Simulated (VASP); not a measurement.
Data:

```
CELL_PARAMETERS angstrom
      1.71299    -2.96699     0.00000
      1.71299     2.96699     0.00000
      0.00000     0.00000     5.82613
ATOMIC_POSITIONS crystal
  Ti 0.00000 0.00000 0.00000
  S  0.33333 0.66667 0.23957
  S  0.66667 0.33333 0.76043
```

Method: SCAN meta-GGA, VASP's PBE PAW potentials (set 64) (plane waves; VASP 6.6.1). Run with 520 eV cut-off, 8×8×5 Γ-centred mesh, tetrahedra with Blöchl corrections, potentials Ti_sv S.

Problem. Give the energies of bands 7 to 15 at the high-symmetry points, in eV from the valence-band maximum.

Solution. 
```json
[
 {"band": "7", "Γ": "-5.31", "M": "-5.33", "K": "-4.33", "A": "-4.02", "L": "-5.42", "H": "-4.45"},
 {"band": "8", "Γ": "-3.04", "M": "-3.88", "K": "-4.22", "A": "-3.01", "L": "-4.48", "H": "-4.45"},
 {"band": "9", "Γ": "-3.04", "M": "-2.93", "K": "-4.22", "A": "-3.01", "L": "-2.98", "H": "-3.99"},
 {"band": "10", "Γ": "-0.20", "M": "-2.85", "K": "-2.66", "A": "-2.28", "L": "-2.87", "H": "-2.97"},
 {"band": "11", "Γ": "0.00", "M": "-2.55", "K": "-2.66", "A": "-0.12", "L": "-1.44", "H": "-2.32"},
 {"band": "12", "Γ": "0.00", "M": "-1.67", "K": "-2.46", "A": "-0.12", "L": "-1.41", "H": "-2.32"},
 {"band": "13", "Γ": "0.67", "M": "0.47", "K": "1.34", "A": "0.66", "L": "0.24", "H": "1.36"},
 {"band": "14", "Γ": "0.67", "M": "1.73", "K": "2.00", "A": "0.66", "L": "1.72", "H": "1.77"},
 {"band": "15", "Γ": "1.25", "M": "2.14", "K": "2.00", "A": "1.79", "L": "2.11", "H": "1.77"}
]
```

The gap is indirect, 0.24 eV, from the valence maximum at Γ to the conduction minimum at L.

The compound is TiS2 in the 1T layered structure. It was relaxed first.
